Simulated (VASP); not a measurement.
Method: PBEsol GGA, VASP's PBE PAW potentials (set 64) (plane waves; VASP).

The input files of a VASP run:

INCAR:
```
SYSTEM = CdSe
PREC = Accurate; ENCUT = 500; LREAL = F
LASPH = T
EDIFF = 1E-6; NELM = 100; ALGO = Normal
LMAXMIX = 4
ISMEAR = 0; SIGMA = 0.05
GGA = PS
IBRION = 2; NSW = 40; ISIF = 3
EDIFFG = -0.02; PSTRESS = 50
LWAVE = F; LCHARG = F
```

File POSCAR:
```
CdSe
1.0
  0.0000000000   2.9676746424   2.9676746424
  2.9676746424   0.0000000000   2.9676746424
  2.9676746424   2.9676746424   0.0000000000
Cd Se
1 1
Direct
  0.0000000000   0.0000000000   0.0000000000
  0.2500000000   0.2500000000   0.2500000000
```

KPOINTS:
```
K-points
0
G
  8 8 8
0 0 0
```

POTCAR, in this order: Cd Se (PBE.64 set). Program: vasp_std.

### Question
Estimate the energy per atom (σ→0, without the pressure–volume term) and band gap (on the k-mesh).

### Answer

| Item | Result |
|---|---|
| energy per atom (σ→0) | -3.057 eV/atom |
| band gap (on the k-mesh) | 0.63 eV |

**OSZICAR**
```
...
DAV:   6    -0.614102762140E+01    0.35120E+00   -0.69579E-01  1072   0.127E+01    0.568E+00
DAV:   7    -0.611616649273E+01    0.24861E-01   -0.16549E-01   799   0.331E+00    0.241E+00
DAV:   8    -0.611497352262E+01    0.11930E-02   -0.18291E-02   804   0.210E+00    0.243E-01
DAV:   9    -0.611478958366E+01    0.18394E-03   -0.22603E-03   874   0.785E-01    0.623E-02
DAV:  10    -0.611479745790E+01   -0.78742E-05   -0.21709E-04   799   0.233E-01    0.364E-02
DAV:  11    -0.611481690369E+01   -0.19446E-04   -0.40467E-05   759   0.579E-02    0.147E-02
DAV:  12    -0.611481639758E+01    0.50611E-06   -0.46806E-06   904   0.359E-02
   1 F= -.44834997E+01 E0= -.44834997E+01  d E =-.448350E+01
```

The structure was generated: CdSe was put into the zinc blende type (F-43m), which need not be its known phase. It was relaxed first under an external pressure of 5 GPa. F and E0 in the last line of OSZICAR include the pressure–volume term: they are the enthalpy of the cell, not its energy.
